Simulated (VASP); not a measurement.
Given:

```
CELL_PARAMETERS angstrom
      0.00000     1.76792     1.76792
      1.76792     0.00000     1.76792
      1.76792     1.76792     0.00000
ATOMIC_POSITIONS crystal
  C  0.00000 0.00000 0.00000
  C  0.25000 0.25000 0.25000
```

Method: LDA (Ceperley-Alder, Perdew-Zunger), VASP's LDA PAW potentials (set 64) (plane waves; VASP). Run with 600 eV cut-off, 14×14×14 Γ-centred mesh, Gaussian smearing of 0.050 eV, potentials C.

Each row applies one change to this cell, which was relaxed at other settings and keeps the small stress of the first row; at a fixed cut-off the stress holds a Pulay part, so it need not integrate to ΔE exactly. Stress is in GPa, positive when the cell is compressed; gaps are those on the k-mesh, and 0.00 means metallic.

```tsv
change	ΔE (meV/atom)	σxx	σyy	σzz	largest shear component, with its sign (GPa)	largest force (eV/Å)	gap (eV)
none	0.0	-0.79	-0.79	-0.79	0.00	0.000	4.16
isotropic strain of +0.5 %	1.8	-7.56	-7.56	-7.56	0.00	0.000	4.13
isotropic strain of -0.5 %	1.8	6.39	6.39	6.39	0.00	0.000	4.20
isotropic strain of +1.0 %	?	?	?	?	?	?	?
isotropic strain of -1.0 %	7.5	14.02	14.02	14.02	0.00	0.000	4.24
isotropic strain of +1.5 %	15.6	-19.93	-19.93	-19.93	0.00	0.000	4.05
isotropic strain of -1.5 %	17.1	22.10	22.10	22.10	0.00	0.000	4.28
isotropic strain of +2.0 %	27.4	-25.56	-25.56	-25.56	0.00	0.000	4.02
isotropic strain of -2.0 %	?	?	?	?	?	?	?
isotropic strain of +2.5 %	42.3	-30.85	-30.85	-30.85	0.00	0.000	3.98
isotropic strain of -2.5 %	48.6	39.73	39.73	39.73	0.00	0.000	4.35
isotropic strain of +3.0 %	60.3	-35.81	-35.81	-35.81	0.00	0.000	3.95
isotropic strain of -3.0 %	70.9	49.33	49.33	49.33	0.00	0.000	4.39
```

What belongs in the gaps?

- isotropic strain of -2.0 %, ΔE (meV/atom): 30.7
- isotropic strain of -2.0 %, σxx: 30.66
- isotropic strain of -2.0 %, σyy: 30.66
- isotropic strain of -2.0 %, σzz: 30.66
- isotropic strain of -2.0 %, largest shear component, with its sign (GPa): 0.00
- isotropic strain of -2.0 %, largest force (eV/Å): 0.000
- isotropic strain of -2.0 %, gap (eV): 4.31
- isotropic strain of +1.0 %, ΔE (meV/atom): 7.0
- isotropic strain of +1.0 %, σxx: -13.94
- isotropic strain of +1.0 %, σyy: -13.94
- isotropic strain of +1.0 %, σzz: -13.94
- isotropic strain of +1.0 %, largest shear component, with its sign (GPa): 0.00
- isotropic strain of +1.0 %, largest force (eV/Å): 0.000
- isotropic strain of +1.0 %, gap (eV): 4.09

Failed runs are left out, and for metals the shear rows, which the mesh's noise covers.

The compound is C in the diamond structure.
